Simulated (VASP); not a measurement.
Calculation: r2SCAN meta-GGA, VASP's PBE PAW potentials (set 64) (plane waves; VASP).

The input files of a VASP run:

### INCAR
```
ALGO = Normal
EDIFF = 1E-6
EDIFFG = -0.01
ENCUT = 400
IBRION = 2
ISIF = 3
ISMEAR = 1
LASPH = .True.
LCHARG = .False.
LMAXMIX = 4
LMIXTAU = .True.
LREAL = .False.
LWAVE = .False.
METAGGA = R2SCAN
NELM = 100
NSW = 60
PREC = Accurate
SIGMA = 0.1
SYSTEM = GePd
```

**POSCAR**
```
GePd
1
    3.0904250000     0.0000000000     0.0000000000
    0.0000000000     3.0904250000     0.0000000000
    0.0000000000     0.0000000000     3.0904250000
Pd Ge
1 1
Direct
  0.0000000000   0.0000000000   0.0000000000
  0.5000000000   0.5000000000   0.5000000000
```

File KPOINTS:
```
Automatic mesh
0
Gamma
11 11 11
0 0 0
```

POTCAR, in this order: Pd Ge_d (PBE.64 set). Program: vasp_std.

The resulting files:

File OSZICAR:
```
       N       E                     dE             d eps       ncg     rms          rms(c)
DAV:   1     0.103107351354E+03    0.10311E+03   -0.10828E+04  1968   0.331E+03
DAV:   2    -0.297267050699E+02   -0.13283E+03   -0.12982E+03  1904   0.535E+02
DAV:   3    -0.412972855756E+02   -0.11571E+02   -0.11490E+02  2080   0.106E+02
DAV:   4    -0.415257392510E+02   -0.22845E+00   -0.22832E+00  2240   0.145E+01
DAV:   5    -0.415319171883E+02   -0.61779E-02   -0.61779E-02  2368   0.252E+00    0.938E+00
DAV:   6    -0.371660694807E+02    0.43658E+01   -0.62506E+00  1832   0.230E+01    0.551E+00
DAV:   7    -0.371084984125E+02    0.57571E-01   -0.68299E-01  1944   0.739E+00    0.302E+00
DAV:   8    -0.371094107397E+02   -0.91233E-03   -0.13973E-01  2024   0.255E+00    0.970E-01
DAV:   9    -0.371085224998E+02    0.88824E-03   -0.54341E-02  1960   0.226E+00    0.999E-02
DAV:  10    -0.371096294422E+02   -0.11069E-02   -0.46194E-03  1984   0.692E-01    0.764E-02
DAV:  11    -0.371097597176E+02   -0.13028E-03   -0.12508E-03  1896   0.398E-01    0.434E-02
DAV:  12    -0.371103574089E+02   -0.59769E-03   -0.54630E-04  1920   0.256E-01    0.113E-02
DAV:  13    -0.371104406312E+02   -0.83222E-04   -0.71729E-05  1992   0.852E-02    0.564E-03
DAV:  14    -0.371104461541E+02   -0.55228E-05   -0.44097E-06  2176   0.201E-02    0.365E-03
DAV:  15    -0.371104458260E+02    0.32802E-06   -0.17658E-06  1400   0.128E-02
   1 F= -.37110446E+02 E0= -.37110734E+02  d E =-.371104E+02
       N       E                     dE             d eps       ncg     rms          rms(c)
DAV:   1    -0.395585840514E+02   -0.24481E+01   -0.39949E+01  2040   0.116E+02    0.102E+01
DAV:   2    -0.374896965494E+02    0.20689E+01   -0.92595E+00  1960   0.323E+01    0.489E+00
DAV:   3    -0.372444124994E+02    0.24528E+00   -0.90163E-01  2280   0.117E+01    0.282E+00
DAV:   4    -0.371028752314E+02    0.14154E+00   -0.29980E-01  2224   0.736E+00    0.742E-01
DAV:   5    -0.370994688736E+02    0.34064E-02   -0.48181E-02  2256   0.260E+00    0.299E-01
DAV:   6    -0.371007361305E+02   -0.12673E-02   -0.11202E-02  2160   0.928E-01    0.106E-01
DAV:   7    -0.371028247165E+02   -0.20886E-02   -0.18924E-03  2032   0.451E-01    0.541E-02
DAV:   8    -0.371028250291E+02   -0.31256E-06   -0.24712E-04  2088   0.127E-01    0.102E-02
DAV:   9    -0.371028835595E+02   -0.58530E-04   -0.82826E-05  1856   0.856E-02    0.227E-03
DAV:  10    -0.371028848307E+02   -0.12711E-05   -0.28319E-06  2000   0.198E-02    0.965E-04
DAV:  11    -0.371028843703E+02    0.46035E-06   -0.57051E-07  1272   0.883E-03
   2 F= -.37102884E+02 E0= -.37102478E+02  d E =0.756146E-02
       N       E                     dE             d eps       ncg     rms          rms(c)
DAV:   1    -0.378816363818E+02   -0.77875E+00   -0.11118E+01  2040   0.510E+01    0.582E+00
DAV:   2    -0.372684578563E+02    0.61318E+00   -0.35003E+00  1880   0.189E+01    0.237E+00
DAV:   3    -0.371799925487E+02    0.88465E-01   -0.33087E-01  2216   0.768E+00    0.125E+00
DAV:   4    -0.371360425420E+02    0.43950E-01   -0.87711E-02  2288   0.448E+00    0.314E-01
DAV:   5    -0.371369591932E+02   -0.91665E-03   -0.85495E-03  2312   0.126E+00    0.213E-01
DAV:   6    -0.371364816476E+02    0.47755E-03   -0.31267E-03  2424   0.953E-01    0.525E-02
DAV:   7    -0.371365955939E+02   -0.11395E-03   -0.55392E-04  2256   0.282E-01    0.287E-02
DAV:   8    -0.371365790458E+02    0.16548E-04   -0.11316E-04  1968   0.860E-02    0.830E-03
DAV:   9    -0.371366018340E+02   -0.22788E-04   -0.41271E-05  1928   0.722E-02    0.137E-03
DAV:  10    -0.371366031337E+02   -0.12997E-05   -0.11662E-06  1488   0.107E-02    0.687E-04
DAV:  11    -0.371366025449E+02    0.58886E-06   -0.26415E-07   952   0.542E-03
   3 F= -.37136603E+02 E0= -.37136685E+02  d E =-.261567E-01
```

OUTCAR:
```
------------------------ aborting loop because EDIFF is reached ----------------------------------------
  FORCE on cell =-STRESS in cart. coord.  units (eV):
  Direction    XX          YY          ZZ          XY          YZ          ZX
  --------------------------------------------------------------------------------------
  Total       -0.0038091     -0.0038091     -0.0038091     -0.0000000      0.0000000     -0.0000000
  in kB       -0.1982634     -0.1982634     -0.1982634     -0.0000000      0.0000000     -0.0000000
  external PRESSURE =      -0.1982634 kB  Pullay stress =       0.0000000 kB
  volume of cell :       30.78
      direct lattice vectors                 reciprocal lattice vectors
     3.133992427 -0.000000000 -0.000000000     0.319081818  0.000000000  0.000000000
    -0.000000000  3.133992427 -0.000000000     0.000000000  0.319081818  0.000000000
    -0.000000000 -0.000000000  3.133992427     0.000000000  0.000000000  0.319081818
 POSITION                                       TOTAL-FORCE (eV/Angst)
 -----------------------------------------------------------------------------------
      0.00000      0.00000      0.00000         0.000000     -0.000000      0.000000
      1.56700      1.56700      1.56700        -0.000000      0.000000      0.000000
 -----------------------------------------------------------------------------------
    total drift:                               -0.000000      0.000000      0.000000
  FREE ENERGIE OF THE ION-ELECTRON SYSTEM (eV)
  ---------------------------------------------------
  free  energy   TOTEN  =       -37.1366025449 eV

  energy  without entropy=      -37.1368495689  energy(sigma->0) =      -37.13668489

 reached required accuracy - stopping structural energy minimisation
```
(Selected blocks of OUTCAR.)

File CONTCAR:
```
GePd
   1.00000000000000
     3.1339924267279611   -0.0000000000000000   -0.0000000000000000
    -0.0000000000000000    3.1339924267279611   -0.0000000000000000
    -0.0000000000000000   -0.0000000000000000    3.1339924267279611
  Pd              Ge
     1     1
Direct
     0.0000000000000000    0.0000000000000000    0.0000000000000000
     0.5000000000000000    0.5000000000000000    0.5000000000000000
```

### OUTCAR
```
 val. band max:        9.5102247878   @ k =   0.2727   0.2727   0.2727

 cond. band min:       9.5740820471   @ k =   0.2727   0.1818   0.1818


 Fermi energy:         9.5183364255

 k-point     1 :       0.0000    0.0000    0.0000
  band No.  band energies     occupation
      1     -16.1555      2.00000
      2     -16.1555      2.00000
      3     -16.0962      2.00000
      4     -16.0962      2.00000
      5     -16.0962      2.00000
      6      -3.4610      2.00000
      7       4.8051      2.00000
      8       4.8051      2.00000
      9       6.9053      2.00000
     10       6.9053      2.00000
     11       6.9053      2.00000
     12      11.8410      0.00000
     13      11.8410      0.00000
     14      11.8410      0.00000
     15      16.8794      0.00000
     16      19.3554      0.00000

 k-point     2 :       0.0909    0.0000    0.0000
  band No.  band energies     occupation
      1     -16.1550      2.00000
      2     -16.1504      2.00000
      3     -16.0976      2.00000
      4     -16.0976      2.00000
      5     -16.0959      2.00000
      6      -3.3277      2.00000
      7       4.8072      2.00000
      8       4.8322      2.00000
      9       6.7610      2.00000
     10       6.7610      2.00000
     11       6.9113      2.00000
     12      10.9776     -0.00000
     13      12.1240      0.00000
     14      12.1240      0.00000
     15      17.3896      0.00000
     16      19.2399      0.00000

 k-point     3 :       0.1818    0.0000    0.0000
  band No.  band energies     occupation
      1     -16.1539      2.00000
      2     -16.1365      2.00000
      3     -16.1013      2.00000
      4     -16.1013      2.00000
      5     -16.0952      2.00000
      6      -2.9338      2.00000
      7       4.7056      2.00000
      8       4.9061      2.00000
      9       6.4228      2.00000
     10       6.4228      2.00000
     11       6.9274      2.00000
     12       9.4933      1.40935
     13      12.8769      0.00000
...
```

Energy and stress use the plane-wave basis of the starting cell.

The structure was generated: GePd was put into the CsCl type (Pm-3m), which need not be its known phase. This run relaxes it. Symmetry was kept, so distortions that lower it aren't found.
